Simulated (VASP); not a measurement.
Calculation: rev-vdW-DF2, VASP's PBE PAW potentials (set 64) (plane waves; VASP).

VASP input:

### KPOINTS
```
Automatic mesh
0
Gamma
7 7 7
```

File POSCAR:
```
Ag2O
1
    4.8046972654     0.0000000000     0.0000000000
    0.0000000000     4.8046972654     0.0000000000
    0.0000000000     0.0000000000     4.8046972654
Ag O
4 2
Direct
  0.7500000000   0.2500000000   0.7500000000
  0.2500000000   0.7500000000   0.7500000000
  0.7500000000   0.7500000000   0.2500000000
  0.2500000000   0.2500000000   0.2500000000
  0.0000000000   0.0000000000   0.0000000000
  0.5000000000   0.5000000000   0.5000000000
```

**INCAR**
```
! general
SYSTEM    =  Ag2O
PREC      =  Accurate
ENCUT     =  520
LREAL     =  .FALSE.
LASPH     =  .TRUE.

! electronic loop
EDIFF     =  1E-7
NELM      =  100
ALGO      =  Normal
LMAXMIX   =  4

! smearing
ISMEAR    =  1
SIGMA     =  0.1

! functional
GGA       =  MK
LUSE_VDW  =  .TRUE.
AGGAC     =  0.0
PARAM1    =  0.1234568
PARAM2    =  0.7114
ZAB_VDW   =  -1.8867

! ions
ISIF      =  2

! output
LWAVE     =  .FALSE.
LCHARG    =  .FALSE.
```

POTCAR, in this order: Ag O (PBE.64 set). Program: vasp_std.

### Question
Estimate the energy per atom (σ→0), pressure, band gap (on the k-mesh).

### Answer

energy per atom (σ→0): -1.325 eV/atom
band gap (on the k-mesh): none (metal, semimetal or under 0.01 eV)
pressure: -2.17 GPa

File OSZICAR:
```
...
DAV:  10    -0.795212022480E+01   -0.64640E-03   -0.25306E-02  1349   0.984E-01    0.257E-01
DAV:  11    -0.795204656076E+01    0.73664E-04   -0.66277E-04  1588   0.152E-01    0.160E-01
DAV:  12    -0.795202041497E+01    0.26146E-04   -0.22687E-04  1346   0.998E-02    0.262E-02
DAV:  13    -0.795201116963E+01    0.92453E-05   -0.66790E-05  1996   0.596E-02    0.123E-02
DAV:  14    -0.795201121185E+01   -0.42218E-07   -0.54383E-06  1353   0.152E-02    0.665E-03
DAV:  15    -0.795201103305E+01    0.17879E-06   -0.21829E-06  1396   0.789E-03    0.136E-03
DAV:  16    -0.795201098731E+01    0.45743E-07   -0.22747E-07  1023   0.344E-03
   1 F= -.79520110E+01 E0= -.79521416E+01  d E =0.391781E-03
```

The compound is Ag2O in the cuprite structure. This cell is one point of a volume scan, at 1.03 of the reference volume.
